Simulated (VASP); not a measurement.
# Li₄Fe₃H₄: schottky barrier of LiH and Fe

Li₄Fe₃H₄, interface, 22 atoms in the cell. PBE, metal-semiconductor superlattice; PAW potentials Fe, H, Li_sv (PBE set).

Materials: LiH, Fe; Interface: (001); Units of each material: 4, 3.

## Input

INCAR.step1:
```
  PREC = Accurate
  ENCUT = 750
  EDIFF = 1E-7
  ISMEAR = 0
  SIGMA = 0.05
  ALGO = Normal
  LREAL = False
  LASPH = True
  NELM = 100
  LWAVE = False
  LCHARG = False
  IBRION = 2
  NSW = 30
  ISIF = 3
  EDIFFG = -0.005
  KPAR = 4
```

INCAR.step2, as INCAR.step1 but for:
```
- EDIFF = 1E-7
- IBRION = 2
- NSW = 30
- ISIF = 3
- EDIFFG = -0.005
+ EDIFF = 1E-6
+ LVHAR = True
```

INCAR.step3:
```
  PREC = Accurate
  ENCUT = 380
  EDIFF = 1E-6
  ISMEAR = 1
  SIGMA = 0.15
  ALGO = Normal
  LREAL = False
  LASPH = True
  NELM = 100
  LWAVE = False
  LCHARG = False
  IBRION = 2
  NSW = 20
  ISIF = 3
  LATTICE_CONSTRAINTS = .FALSE. .FALSE. .TRUE.
  EDIFFG = -0.01
  ISPIN = 2
  MAGMOM = 3 3
  KPAR = 4
```

INCAR.step4:
```
  PREC = Accurate
  ENCUT = 750
  EDIFF = 1E-6
  ISMEAR = 1
  SIGMA = 0.1
  ALGO = Normal
  LREAL = Auto
  LASPH = True
  NELM = 100
  LWAVE = False
  LCHARG = False
  LVHAR = True
  IBRION = 2
  NSW = 40
  ISIF = 3
  LATTICE_CONSTRAINTS = .FALSE. .FALSE. .TRUE.
  EDIFFG = -0.04
  AMIN = 0.01
  ISPIN = 2
  MAGMOM = 0.6 0.6 0.6 0.6 0.6 0.6 0.6 0.6 0.6 0.6 0.6 0.6 0.6 0.6 0.6 0.6 3 3 3 3 3 3
  KPAR = 4
  NCORE = 1
```

KPOINTS.step1:
```
k-points
0
Gamma
  9 9 9
```

KPOINTS.step2:
```
k-points
0
Gamma
  8 8 6
```

KPOINTS.step3:
```
k-points
0
Gamma
  10 10 10
```

KPOINTS.step4:
```
k-points
0
Gamma
  8 8 1
```

POSCAR.step1:
```
LiH
1.0
    0.0000000000      2.0367500000      2.0367500000
    2.0367500000      0.0000000000      2.0367500000
    2.0367500000      2.0367500000      0.0000000000
Li H
1 1
Direct
    0.0000000000      0.0000000000      0.0000000000
    0.5000000000      0.5000000000      0.5000000000
```

POSCAR.step2:
```
LiH
1.0
    2.8290212049      0.0000000000      0.0000000000
    0.0000000000      2.8290212049      0.0000000000
    0.0000000000      0.0000000000      4.0008401561
Li H
2 2
Direct
    0.0000000000      0.0000000000      0.0000000000
    0.5000000000      0.5000000000      0.5000000000
    0.5000000000      0.5000000000      0.0000000000
    0.0000000000      0.0000000000      0.5000000000
```

POSCAR.step3:
```
Fe
1.0
    2.8290212049      0.0000000000      0.0000000000
    0.0000000000      2.8290212049      0.0000000000
    0.0000000000      0.0000000000      3.0034235021
Fe
2
Direct
    0.0000000000      0.0000000000      0.0000000000
    0.5000000000      0.5000000000      0.5000000000
```

POSCAR.step4:
```
Li4Fe3H4
1.0
    2.8290212049      0.0000000000      0.0000000000
    0.0000000000      2.8290212049      0.0000000000
    0.0000000000      0.0000000000     25.1972455457
Li H Fe
8 8 6
Direct
    0.0000000000      0.0000000000      0.0000000000
    0.5000000000      0.5000000000      0.0793904270
    0.0000000000      0.0000000000      0.1587808540
    0.5000000000      0.5000000000      0.2381712800
    0.0000000000      0.0000000000      0.3175617070
    0.5000000000      0.5000000000      0.3969521340
    0.0000000000      0.0000000000      0.4763425610
    0.5000000000      0.5000000000      0.5557329880
    0.5000000000      0.5000000000      0.0000000000
    0.0000000000      0.0000000000      0.0793904270
    0.5000000000      0.5000000000      0.1587808540
    0.0000000000      0.0000000000      0.2381712800
    0.5000000000      0.5000000000      0.3175617070
    0.0000000000      0.0000000000      0.3969521340
    0.5000000000      0.5000000000      0.4763425610
    0.0000000000      0.0000000000      0.5557329880
    0.0000000000      0.0000000000      0.6376336090
    0.5000000000      0.5000000000      0.6937194470
    0.0000000000      0.0000000000      0.7498052850
    0.5000000000      0.5000000000      0.8058911240
    0.0000000000      0.0000000000      0.8619769620
    0.5000000000      0.5000000000      0.9180628000
```

Commands (each step's output is kept before the next begins):
```
cat potpaw_PBE.64/Li_sv/POTCAR potpaw_PBE.64/H/POTCAR > POTCAR
cp INCAR.step1 INCAR
cp KPOINTS.step1 KPOINTS
cp POSCAR.step1 POSCAR
mpirun -np 4 vasp_std > vasp.out
rm WAVECAR CHG
cp INCAR.step2 INCAR
cp KPOINTS.step2 KPOINTS
cp POSCAR.step2 POSCAR
mpirun -np 4 vasp_std > vasp.out
cat potpaw_PBE.64/Fe/POTCAR > POTCAR
rm WAVECAR CHG
cp INCAR.step3 INCAR
cp KPOINTS.step3 KPOINTS
cp POSCAR.step3 POSCAR
mpirun -np 4 vasp_std > vasp.out
cat potpaw_PBE.64/Li_sv/POTCAR potpaw_PBE.64/H/POTCAR potpaw_PBE.64/Fe/POTCAR > POTCAR
rm WAVECAR CHG
cp INCAR.step4 INCAR
cp KPOINTS.step4 KPOINTS
cp POSCAR.step4 POSCAR
mpirun -np 4 vasp_std > vasp.out
```

## Result

- Barrier for holes (eV): 2.47
- Barrier for electrons (eV): 0.51
- Barrier for holes by core potentials (eV): 2.40
- Semiconductor's gap (eV): 2.98

Limits: one abrupt interface was tried, with the metal strained onto the semiconductor; the two barriers add up to the semiconductor's gap, which PBE gives too small.

VASP 6.6.1 took 3269 s on 4 cores (AMD EPYC 9R45 (Zen 5)), a shared host.
